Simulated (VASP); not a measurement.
TiO2 (anatase): the PBEsol gap over mesh and path against the volume, with shape and ions relaxed at each volume; PBEsol's own equilibrium is at 11.330 Å³/atom. VASP (PAW), 520 eV cut-off, 9×9×9 Γ-centred mesh, Gaussian smearing of 0.050 eV, potentials Ti_sv O.  Fit the value as a straight line in ln V.

```
V (Å³/atom)  PBEsol gap over mesh and path (eV)
-----------  ----------------------------------
10.31                                     1.841
10.65                                     1.945
10.99                                     2.020
11.33                                     2.076
11.67                                     2.110
12.01                                     2.116
```

Problem. Fit the rows as the text says and predict the value at 9.97.

Solution. The slope against ln V is 1.81 eV, an average over these volumes and not the deformation potential at equilibrium, since over the fitted rows the gap rises ever more slowly as the cell expands. The line misses the rows by up to 0.038 and gives 1.816 at 9.97. The run gave 1.746, -0.070 from the line.

Left out are failed runs and those whose mesh is unfit for this quantity.

The compound is TiO2 in the anatase structure, one of several forms; rutile is the usual stable one.
